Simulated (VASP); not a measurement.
Calculation: HSE06 screened hybrid, VASP's PBE PAW potentials (set 64) (plane waves; VASP).

VASP ran on this input.

### KPOINTS
```
Automatic mesh
0
Gamma
1 1 1
0 0 0
```

File POSCAR:
```
Hf32O63
10.474360
  0.9805492568   0.0000000000  -0.0013620543
  0.0000000000   0.9910518727   0.0000000000
 -0.1700388041   0.0000000000   0.9999999794
Hf O
32 63
Cart
  0.0756434362   0.2261550868   0.3529800733
  0.3300309921   0.2674853951   0.1441069524
  0.2921013797   0.4678837663   0.3925402381
  0.1169835882   0.0214470337   0.1035765410
 -0.0102816907   0.2266188284   0.8537247071
  0.2446550627   0.2689990048   0.6465238745
  0.2024468543   0.4741739922   0.8961399891
  0.0310738819   0.0222870095   0.6042199317
  0.0709165700   0.7256884394   0.3471989691
  0.3303687903   0.7653800892   0.1464981409
  0.2885595809   0.9687562574   0.3966135883
  0.1179185985   0.5161672634   0.1036629739
 -0.0104969293   0.7223383112   0.8534992269
  0.2476543957   0.7691979560   0.6529655837
  0.2005134436   0.9716518555   0.8972764414
  0.0272181502   0.5131102461   0.6076829123
  0.5679021308   0.2253714630   0.3525923268
  0.8201160705   0.2693342677   0.1449289572
  0.7786729494   0.4747203361   0.3946911248
  0.6078397673   0.0216554814   0.1022509940
  0.4801777808   0.2267141682   0.8530705491
  0.7329057068   0.2680098623   0.6459373828
  0.6928793443   0.4738220450   0.8951133211
  0.5234056691   0.0220156153   0.6031898694
  0.5661597272   0.7222673210   0.3525725482
  0.8178165624   0.7651093781   0.1430117013
  0.7763991772   0.9702569023   0.3949742098
  0.6079996301   0.5166969746   0.1025584967
  0.4816951188   0.7213197396   0.8532868779
  0.7344264442   0.7650043559   0.6453214219
  0.6925400742   0.9699102246   0.8953332067
  0.5235172642   0.5170449496   0.6026989767
  0.1384339996   0.3718344545   0.4896666559
  0.2681214861   0.1271053798   0.0098845290
  0.2265398951   0.1196480880   0.2603305763
  0.1807331923   0.3738611420   0.2381817372
  0.0038686278   0.1644785701   0.1737626088
  0.4031124225   0.3298353224   0.3248911352
  0.4439083368   0.4112551304   0.0758503851
 -0.0374561251   0.0815337556   0.4222348840
  0.0516558842   0.3675713092   0.9892363447
  0.1820840099   0.1266063340   0.5101960291
  0.1404642039   0.1211371809   0.7602091417
  0.0931106385   0.3743044064   0.7403866506
 -0.0817880655   0.1638059636   0.6725579482
  0.3160342839   0.3321672911   0.8258496575
  0.3584350785   0.4127260178   0.5754829952
 -0.1239522145   0.0836479065   0.9231354719
  0.1417010213   0.8493306458   0.4914293181
  0.2687998388   0.6228176902   0.0112150738
  0.2241949333   0.6156543859   0.2683188920
  0.1786949930   0.8714432900   0.2395127141
  0.0030570943   0.6602083970   0.1698018121
  0.4019169616   0.8275228015   0.3261582651
  0.4434568702   0.9070044910   0.0761718854
 -0.0291895339   0.5787004955   0.4263135630
  0.0508974148   0.8631747760   0.9901620298
  0.1421325117   0.6156143586   0.7546019453
  0.0936238092   0.8726471505   0.7410683882
 -0.0825109335   0.6590463122   0.6742217506
  0.3170664025   0.8289870825   0.8273836743
  0.3586624728   0.9102207098   0.5779997022
 -0.1224193197   0.5778915796   0.9224851022
  0.6277412076   0.3686707759   0.4878063081
  0.7587243186   0.1276892297   0.0091287867
  0.7172344817   0.1203307810   0.2591701240
  0.6703599013   0.3759474739   0.2392527354
  0.4950402473   0.1639948251   0.1723681085
  0.8926298939   0.3324201996   0.3262417531
  0.9346627696   0.4117621227   0.0754955739
  0.4519941123   0.0835850124   0.4219304689
  0.5420929094   0.3680651354   0.9887631593
  0.6742650698   0.1276217523   0.5088998886
  0.6311427621   0.1204456719   0.7591171870
  0.5838305131   0.3754685569   0.7383990309
  0.4093838352   0.1653930984   0.6719760717
  0.8060856825   0.3310911616   0.8250229660
  0.8471305126   0.4119115093   0.5765742459
  0.3657925100   0.0843419240   0.9224078060
  0.6264360056   0.8636348144   0.4888661506
  0.7583674469   0.6228771183   0.0085108899
  0.7178816337   0.6158442108   0.2594801053
  0.6681424294   0.8710407534   0.2382791505
  0.4939173933   0.6586837912   0.1733334190
  0.8891116096   0.8273592521   0.3235339227
  0.9331460053   0.9078197415   0.0757525523
  0.4494809103   0.5810507633   0.4237054580
  0.5413615037   0.8631188890   0.9882787024
  0.6745204594   0.6229837237   0.5086032699
  0.6306665931   0.6155953537   0.7589167859
  0.5842102310   0.8709906524   0.7386966337
  0.4074624172   0.6590482241   0.6723251230
  0.8063898604   0.8267440285   0.8259044254
  0.8494140176   0.9065016928   0.5747620249
  0.3657713669   0.5801928275   0.9226167564
```

**INCAR**
```
! general
SYSTEM  =Hf32O63
PREC    =Normal
ENCUT   =400   ! plane-wave cut-off (eV)
LREAL   =Auto   ! projection in real space or not
LASPH   =.TRUE.   ! aspherical one-centre terms
ISYM    =0
NELECT  =505.0

! electronic loop
EDIFF   =1E-5
NELM    =50   ! most electronic steps
NELMIN  =4
ALGO    =Normal   ! blocked Davidson
LMAXMIX =6   ! l cut-off of mixed one-centre charges

! smearing
ISMEAR  =0   ! Gaussian
SIGMA   =0.05   ! width (eV)

! functional
GGA     =PE   ! PBE
LHFCALC =.TRUE.
AEXX    =0.25
HFSCREEN=0.2   ! 1/Angstrom
PRECFOCK=Fast

! spin
ISPIN   =2
NUPDOWN =1

! ions
ISIF    =0

! output
LWAVE   =.FALSE.
LCHARG  =.FALSE.
LORBIT  =10
```

POTCAR, in this order: Hf O (PBE.64 set). Program: vasp_gam. Read from the step before: WAVECAR. The INCAR's line for the spin-polarised start is left out here.

The resulting files:

File OSZICAR:
```
       N       E                     dE             d eps       ncg     rms          rms(c)
DAV:   1    -0.116409979372E+04   -0.11641E+04   -0.41661E+01  1288   0.115E+01    0.269E+01
DAV:   2    -0.116405171633E+04    0.48077E-01   -0.17449E+00  1640   0.211E+00    0.218E+01
DAV:   3    -0.116393004138E+04    0.12167E+00   -0.43597E-01  1352   0.939E-01    0.143E+01
DAV:   4    -0.116390614730E+04    0.23894E-01   -0.46404E-02  1376   0.375E-01    0.892E+00
DAV:   5    -0.116389729040E+04    0.88569E-02   -0.12727E-02  1416   0.225E-01    0.545E+00
DAV:   6    -0.116389556275E+04    0.17277E-02   -0.31436E-03  1368   0.110E-01    0.334E+00
DAV:   7    -0.116389519002E+04    0.37272E-03   -0.77705E-04  1528   0.495E-02    0.206E+00
DAV:   8    -0.116389519299E+04   -0.29698E-05   -0.26325E-04  1456   0.314E-02    0.126E+00
DAV:   9    -0.116389524801E+04   -0.55019E-04   -0.46382E-05  1280   0.141E-02    0.770E-01
DAV:  10    -0.116389529395E+04   -0.45933E-04   -0.16000E-05   816   0.933E-03    0.466E-01
DAV:  11    -0.116389532596E+04   -0.32011E-04   -0.76910E-06   752   0.546E-03    0.284E-01
DAV:  12    -0.116389534614E+04   -0.20182E-04   -0.22226E-06   744   0.294E-03    0.173E-01
DAV:  13    -0.116389535859E+04   -0.12446E-04   -0.12629E-06   728   0.229E-03    0.106E-01
DAV:  14    -0.116389536616E+04   -0.75706E-05   -0.51082E-07   728   0.138E-03
   1 F= -.11638954E+04 E0= -.11638954E+04  d E =-.786476E-12  mag=     1.0000
```

File OUTCAR:
```
------------------------ aborting loop because EDIFF is reached ----------------------------------------
  volume of cell :     1116.47
      direct lattice vectors                 reciprocal lattice vectors
    10.270625914  0.000000000 -0.014266647     0.097388052  0.000000000  0.016559748
     0.000000000 10.380634093  0.000000000     0.000000000  0.096333229  0.000000000
    -1.781047648  0.000000000 10.474359784     0.000132648  0.000000000  0.095493784
 POSITION                                       TOTAL-FORCE (eV/Angst)
 -----------------------------------------------------------------------------------
      0.79232      2.36883      3.69724        -0.206719     -0.069157     -0.127730
      3.45686      2.80174      1.50943         0.196480      0.015733      0.098785
      3.05958      4.90078      4.11161         0.313160     -0.185778     -0.003767
      1.22533      0.22464      1.08490        -0.196310      0.032729     -0.105347
     -0.10769      2.37369      8.94222        -0.209297     -0.028320     -0.096746
      2.56261      2.81759      6.77192         0.203083      0.009715      0.126879
      2.12050      4.96667      9.38649         0.216261     -0.057352      0.127662
      0.32548      0.23344      6.32882        -0.239942      0.086138     -0.063721
      0.74281      7.60112      3.63669        -0.276069      0.045250     -0.218032
      3.46040      8.01687      1.53447         0.216011      0.066165      0.059329
      3.02248     10.14710      4.15427         0.238128     -0.007706      0.069361
      1.23512      5.40652      1.08580        -0.221242     -0.003346     -0.153774
     -0.10995      7.56603      8.93986        -0.224225     -0.017951     -0.066930
      2.59402      8.05686      6.83940         0.246213      0.160091      0.247736
      2.10025     10.17743      9.39840         0.193347     -0.018823      0.103474
      0.28509      5.37450      6.36509        -0.343028     -0.062984     -0.003966
      5.94841      2.36062      3.69318        -0.202795     -0.009758     -0.112102
      8.59019      2.82110      1.51804         0.201471      0.010879      0.079339
      8.15610      4.97239      4.13414         0.123718     -0.083637      0.089498
      6.36673      0.22683      1.07101        -0.187524      0.036311     -0.105132
      5.02955      2.37469      8.93537        -0.202916     -0.029354     -0.105027
      7.67672      2.80723      6.76578         0.200107      0.030522      0.114393
      7.25747      4.96298      9.37574         0.203221     -0.040365      0.103898
      5.48234      0.23060      6.31803        -0.211993      0.013675     -0.090650
      5.93016      7.56529      3.69297        -0.174772     -0.017152     -0.084245
      8.56611      8.01403      1.49796         0.192803      0.046382      0.079177
      8.13228     10.16282      4.13710         0.190561     -0.029836      0.087621
      6.36841      5.41207      1.07423        -0.198093      0.011656     -0.102815
      5.04545      7.55536      8.93763        -0.189872     -0.014896     -0.078396
      7.69265      8.01293      6.75933         0.185059      0.038913      0.096542
      7.25391     10.15919      9.37804         0.199282     -0.009319      0.104791
      5.48351      5.41571      6.31289        -0.188175      0.026965     -0.087842
      1.45001      3.89473      5.12894         0.123119     -0.011162      0.003665
      2.80840      1.33135      0.10353        -0.119380      0.013524     -0.002629
      2.37286      1.25324      2.72680        -0.138566     -0.009922      0.003644
      1.89306      3.91596      2.49480         0.140440      0.015182      0.006311
      0.04052      1.72281      1.82005         0.062250      0.021809      0.072791
      4.22234      3.45481      3.40303        -0.095738      0.064615     -0.044343
      4.64966      4.30763      0.79448        -0.038280      0.034245     -0.086315
     -0.39233      0.85401      4.42264         0.054684     -0.011193      0.090686
      0.54106      3.85007     10.36162         0.137216     -0.016369      0.001561
      1.90721      1.32612      5.34398        -0.135939      0.009586      0.004981
      1.47127      1.26883      7.96270        -0.131029     -0.010827     -0.003709
      0.97527      3.92060      7.75508         0.120237      0.024206     -0.012809
     -0.85668      1.71576      7.04461         0.074402     -0.014988      0.056573
      3.31026      3.47924      8.65025        -0.052949     -0.012859     -0.076574
      3.75438      4.32304      6.02782        -0.042799      0.024116     -0.106294
     -1.29832      0.87616      9.66925         0.058290     -0.017060      0.073519
      1.48423      8.89619      5.14741         0.111197      0.018744     -0.031243
      2.81551      6.52362      0.11747        -0.136241      0.013659      0.007561
      2.34830      6.44859      2.81047        -0.139980     -0.020139      0.039857
      1.87172      9.12781      2.50874         0.119485     -0.003381      0.012562
      0.03202      6.91526      1.77857         0.071740      0.028257      0.122139
      4.20982      8.66777      3.41630        -0.058416     -0.011153     -0.071263
      4.64493      9.50029      0.79785        -0.066047      0.012491     -0.056906
     -0.30574      6.06152      4.46536         0.086088      0.022554      0.080923
      0.53312      9.04120     10.37131         0.144956     -0.010809      0.000831
      1.48875      6.44817      7.90397        -0.137174     -0.010448     -0.000125
      0.98065      9.14042      7.76222         0.153189      0.009906      0.003226
     -0.86425      6.90309      7.06204         0.058062      0.001947      0.062462
      3.32107      8.68311      8.66631        -0.074514     -0.060285     -0.139826
      3.75676      9.53398      6.05418        -0.051278     -0.015490     -0.073713
     -1.28226      6.05304      9.66244         0.046976     -0.005911      0.070089
      6.57519      3.86159      5.10946         0.114486     -0.017648     -0.003503
      7.94715      1.33746      0.09562        -0.145014      0.012190      0.000551
      7.51257      1.26039      2.71464        -0.144052     -0.009955      0.016078
      7.02159      3.93781      2.50602         0.141375      0.005247     -0.005635
      5.18523      1.71774      1.80545         0.047326      0.004000      0.064957
      9.34973      3.48189      3.41717        -0.063051     -0.009020     -0.061197
      9.78999      4.31294      0.79077        -0.050926      0.022897     -0.071773
      4.73435      0.87550      4.41945         0.042474     -0.027333      0.079903
      5.67808      3.85525     10.35666         0.129636     -0.006823      0.002161
      7.06250      1.33676      5.33040        -0.137596      0.005699     -0.004923
      6.61082      1.26159      7.95127        -0.136435     -0.009369     -0.009664
      6.11525      3.93279      7.73426         0.140953      0.012507     -0.009073
      4.28803      1.73239      7.03852         0.037108      0.017053      0.080255
      8.44323      3.46797      8.64159        -0.060832     -0.007585     -0.068559
      8.87315      4.31451      6.03925         0.015409      0.052707     -0.084480
      3.83144      0.88343      9.66163         0.048319     -0.014415      0.085722
      6.56152      9.04602      5.12056         0.144977     -0.009541     -0.006488
      7.94341      6.52424      0.08915        -0.131708      0.024578      0.003096
      7.51935      6.45057      2.71789        -0.141168     -0.012869     -0.000147
      6.99836      9.12359      2.49582         0.134589      0.010203     -0.004748
      5.17347      6.89929      1.81556         0.046727      0.023716      0.081822
      9.31288      8.66606      3.38881         0.007067     -0.065079     -0.071145
      9.77411      9.50883      0.79346        -0.050447      0.015806     -0.074967
      4.70802      6.08613      4.43804         0.034131     -0.052871      0.072171
      5.67042      9.04062     10.35159         0.139741     -0.022894      0.004993
      7.06517      6.52536      5.32729        -0.133547      0.010400     -0.006649
      6.60583      6.44797      7.94917        -0.144370     -0.002040     -0.007918
      6.11923      9.12307      7.73737         0.136262      0.003717      0.001281
      4.26791      6.90311      7.04218         0.027097      0.049366      0.073823
      8.44642      8.65961      8.65082        -0.045790     -0.023672     -0.072113
      8.89707      9.49503      6.02026        -0.041407      0.027186     -0.068425
      3.83122      6.07715      9.66382         0.048729     -0.024390      0.074694
 -----------------------------------------------------------------------------------
    total drift:                                0.102438      0.173639      0.072105
  FREE ENERGIE OF THE ION-ELECTRON SYSTEM (eV)
  ---------------------------------------------------
  free  energy   TOTEN  =     -1163.8953661558 eV

  energy  without entropy=    -1163.8953661558  energy(sigma->0) =    -1163.89536616
...
```
(Selected blocks of OUTCAR.)

The cell is charged, with a uniform compensating background. The supercell is sampled at Γ alone, which is coarse: total energies, pressure and levels can be off, energies of defects by several tenths of an eV. The run has a spin-polarised start.

The cell is a supercell of monoclinic HfO2 (P2_1/c), the stable phase at ambient conditions, with one oxygen vacancy (vac_O4), charge +1. The cell's shape comes from a PBE relaxation.
